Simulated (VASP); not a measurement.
Data:

```
CELL_PARAMETERS angstrom
      1.61445    -2.79630     0.03229
      1.61445     2.79630     0.03229
      0.10347     0.00000     5.17331
ATOMIC_POSITIONS crystal
  Zr 0.33333 0.66667 0.25000
  Zr 0.66667 0.33333 0.75000
```

The numbers are results of PBE GGA, VASP's PBE PAW potentials (set 64) (plane waves; VASP 6.6.1), not measurements. Run with 480 eV cut-off, 12×12×8 Γ-centred mesh, first-order Methfessel-Paxton smearing of 0.10 eV, potentials Zr_sv.

### Question
Predict the energy per atom (σ→0), band gap (on the k-mesh) with the smallest direct gap where there is one.

### Answer

band gap (on the k-mesh): none (metal, semimetal or under 0.01 eV)
energy per atom (σ→0): -8.516 eV/atom

The absolute energy has meaning only against runs of the same code, potentials and settings.

The compound is Zr in the hcp structure. This cell was strained or had an atom moved on purpose.
